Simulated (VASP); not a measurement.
Output of a VASP run:

File OSZICAR:
```
       N       E                     dE             d eps       ncg     rms          rms(c)
DAV:   1     0.769403426897E+02    0.76940E+02   -0.68577E+03   480   0.114E+03
DAV:   2     0.884807865612E+00   -0.76056E+02   -0.72060E+02   548   0.203E+02
DAV:   3    -0.385954890645E+01   -0.47444E+01   -0.47209E+01   672   0.460E+01
DAV:   4    -0.411069777639E+01   -0.25115E+00   -0.25089E+00   748   0.987E+00
DAV:   5    -0.411476385671E+01   -0.40661E-02   -0.40657E-02   648   0.129E+00    0.122E+01
DAV:   6    -0.389562122053E+01    0.21914E+00   -0.50330E-01   596   0.330E+00    0.786E+00
DAV:   7    -0.389203951496E+01    0.35817E-02   -0.44133E-01   704   0.364E+00    0.185E+00
DAV:   8    -0.388707728122E+01    0.49622E-02   -0.62639E-02   576   0.138E+00    0.407E-01
DAV:   9    -0.388737181728E+01   -0.29454E-03   -0.22576E-03   632   0.370E-01    0.245E-01
DAV:  10    -0.388748605544E+01   -0.11424E-03   -0.42168E-04   568   0.215E-01    0.322E-02
DAV:  11    -0.388748805354E+01   -0.19981E-05   -0.42697E-05   704   0.371E-02    0.306E-02
DAV:  12    -0.388748949535E+01   -0.14418E-05   -0.44072E-06   580   0.185E-02    0.795E-03
DAV:  13    -0.388749025449E+01   -0.75915E-06   -0.26452E-06   584   0.148E-02    0.418E-03
DAV:  14    -0.388749039407E+01   -0.13957E-06   -0.26241E-07   600   0.476E-03    0.630E-04
DAV:  15    -0.388749040009E+01   -0.60209E-08   -0.40315E-08   424   0.223E-03
   1 F= -.38874904E+01 E0= -.38874904E+01  d E =-.302679E-12
```

OUTCAR:
```
------------------------ aborting loop because EDIFF is reached ----------------------------------------
  FORCE on cell =-STRESS in cart. coord.  units (eV):
  Direction    XX          YY          ZZ          XY          YZ          ZX
  --------------------------------------------------------------------------------------
  Total        0.0073427      0.0073427      0.0073427      0.0000000      0.0000000      0.0000000
  in kB        0.1467630      0.1467630      0.1467630      0.0000000      0.0000000      0.0000000
  external PRESSURE =       0.1467630 kB  Pullay stress =       0.0000000 kB
  volume of cell :       80.16
      direct lattice vectors                 reciprocal lattice vectors
     0.000000000  3.422213647  3.422213647    -0.146104262  0.146104262  0.146104262
     3.422213647  0.000000000  3.422213647     0.146104262 -0.146104262  0.146104262
     3.422213647  3.422213647  0.000000000     0.146104262  0.146104262 -0.146104262
 POSITION                                       TOTAL-FORCE (eV/Angst)
 -----------------------------------------------------------------------------------
      0.00000      0.00000      0.00000         0.000000      0.000000      0.000000
      3.42221      3.42221      3.42221        -0.000000     -0.000000     -0.000000
 -----------------------------------------------------------------------------------
    total drift:                                0.000000      0.000000      0.000000
  FREE ENERGIE OF THE ION-ELECTRON SYSTEM (eV)
  ---------------------------------------------------
  free  energy   TOTEN  =        -3.8874904001 eV

  energy  without entropy=       -3.8874904001  energy(sigma->0) =       -3.88749040
```
(Selected blocks of OUTCAR.)

### POSCAR
```
SrTe
1
    0.0000000000     3.4222136468     3.4222136468
    3.4222136468     0.0000000000     3.4222136468
    3.4222136468     3.4222136468     0.0000000000
Sr Te
1 1
Direct
  0.0000000000   0.0000000000   0.0000000000
  0.5000000000   0.5000000000   0.5000000000
```

Problem. Write an INCAR and KPOINTS that could have produced this output.

Solution. One answer among several that fit: the input of the run itself, vdW-DF2, plane waves, VASP's PBE PAW potentials (set 64).

INCAR:
```
SYSTEM=SrTe
PREC=Accurate; ENCUT=520; LREAL=.False.
LASPH=.True.
EDIFF=1E-7; NELM=100; ALGO=Normal
LMAXMIX=4
ISMEAR=0; SIGMA=0.05
GGA=ML; LUSE_VDW=.True.; AGGAC=0.0
ZAB_VDW=-1.8867
ISIF=2
LWAVE=.False.; LCHARG=.False.
```

**KPOINTS**
```
Automatic mesh
0
Gamma
7 7 7
0 0 0
```

POTCAR, in this order: Sr_sv Te (PBE.64 set). Program: vasp_std.

The compound is SrTe in the rock salt structure. It was relaxed first, which changed the volume by +9 %.
